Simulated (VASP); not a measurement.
**KF (space group Fm-3m): computed properties**

Level of theory: PBE GGA with D3 dispersion (Becke-Johnson damping), VASP's PBE PAW potentials (set 64) (plane waves; VASP).

```yaml
space_group: Fm-3m (225)
cell: a = 5.347 Å, b = 5.347 Å, c = 5.347 Å, α = 90.00°, β = 90.00°, γ = 90.00°
volume_per_atom: 19.11 Å³/atom
band gap (over mesh and band path): 6.16 eV
smallest direct gap (over mesh and band path): 6.16 eV
hill_bulk_modulus: 33.0 GPa
hill_shear_modulus: 18.1 GPa
Poisson's ratio: 0.268
band_edge_character: direct, Γ to Γ
density: 2.52 g/cm³
mean ε∞ (independent particles): 2.08
optical Γ-point spectrum (without LO–TO splitting): 186 (×3) cm⁻¹
C11: 72.7 GPa
C12: 13.1 GPa
C44: 12.8 GPa
```

KF is taken in the cubic space group Fm-3m (No. 225), the rock salt structure, Pearson symbol cF8. Lattice parameters: a = 5.347 Å, b = 5.347 Å, c = 5.347 Å, α = 90.00°, β = 90.00°, γ = 90.00°. K on 4a is surrounded by 6 F at 2.673 Å (octahedral). F on 4b is coordinated by 6 K at 2.674 Å (octahedral). (Neighbours: up to the widest gap in distance over summed covalent radii, below 1.35, at either atom; cation-cation and far metal-metal contacts left out.)
(The calculation used a cell of 2 atoms; values per cell refer to that cell.)

The structure comes from a measured KF entry (Fm-3m) of the Crystallography Open Database, whose conditions weren't checked. The cell was not relaxed at this level.
